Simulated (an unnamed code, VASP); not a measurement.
**Be2CdS in VASP and in the unnamed code**

The input INCAR:

```
SYSTEM = Be2CdS
PREC = Accurate
ENCUT = 600
EDIFF = 1E-6
ISMEAR = 0
SIGMA = 0.1
LREAL = .FALSE.
LASPH = .TRUE.
NELM = 80
ALGO = Normal
ISIF = 3
LWAVE = .FALSE.
LCHARG = .FALSE.
GGA = PE
IBRION = 2
NSW = 90
EDIFFG = -0.04
```

File KPOINTS:

```
regular mesh
0
G
  6 6 4
  0 0 0
```

The input POSCAR:

```
Be2CdS
1.0
    3.4377615000      0.0000000000      0.0000000000
   -1.7188807500      2.9771887900      0.0000000000
    0.0000000000      0.0000000000      5.9865043800
Be Cd S
2 1 1
Direct
    0.3333333300      0.6666666700      0.0000000000
    0.6666666700      0.3333333300      0.0000000000
    0.0000000000      0.0000000000      0.0000000000
    0.0000000000      0.0000000000      0.5000000000
```

Input for the unnamed code:

```yaml
crystal:
  lattice:
    - [3.4377615, 0.0, 0.0]
    - [-1.71888075, 2.97718879, 0.0]
    - [0.0, 0.0, 5.98650438]
  atoms:
    - { symbol: Be, position: [0.33333333, 0.66666667, 0.0] }
    - { symbol: Be, position: [0.66666667, 0.33333333, 0.0] }
    - { symbol: Cd, position: [0.0, 0.0, 0.0] }
    - { symbol: S, position: [0.0, 0.0, 0.5] }
basis:
  ecutwfc: 420
kpoints:
  mp_grid: { grid: [6, 6, 4] }
hamiltonian:
  xc: pbe
scf:
  occupations: { method: gaussian, width: 0.1 }
  lower_state_search: "off"
output:
  forces: true
  stress: true
  eigenvalues: true
relax:
  adjacent_minimum: "off"
  f_tol: 0.04
  max_steps: 70
  cell: { stress_tol: 0.4 }
```

Alike in both runs: task relaxation of cell and atoms; functional PBE; k mesh 6 × 6 × 4; occupations gaussian, width 0.1 eV; no spin polarisation.

|  | VASP | unnamed code |
| --- | --- | --- |
| version | VASP 6.6.1 | unnamed code |
| potentials or method | VASP PAW PBE potentials, release 64 (Be, Cd, S) | scalar-relativistic, plane waves, PAW |
| plane-wave cutoff (eV) | 600 | 420 |
| valence electrons in the cell | 22 | 30 |

|  | VASP | unnamed code | unnamed code less VASP |
| --- | --- | --- | --- |
| gap on the k mesh at the Fermi level, each at its own relaxed structure (eV) | none | none | - |
| relaxed volume (Å³/atom) | 19.78 | 19.79 | +0.006 |
| relaxed cell length with the largest relative difference (Å) | 5.156 | 5.157 | +0.0009 |
| energy change over the relaxation (meV/atom) | -1232 | -1215 | +17.4 |

A gap of «none» marks a metal or a gap that the smearing closes. The two sets of potentials don't hold the same shells in valence.

Caveats: the volume moved by over 15 % (VASP).

Cost of the runs:

|  | VASP | unnamed code |
| --- | --- | --- |
| wall time | not given | 22 s |
| run on | 1 core | 1 thread |
| processor | Intel Xeon 6975P-C (Granite Rapids) | Arm Neoverse V1 |
| launch command | `mpirun -np 1 vasp_std > vasp.out` | `dft run input.yaml --threads 1 --pin off --max-ram 2560MiB --backend cpu --events-out ev --progress --plain --runs-dir out` |

Each run was timed once on a shared host, so it is rough. The unnamed code's time covers its whole relaxation, of 11 steps. The unnamed code was a development build. These times show the scale of the cost.
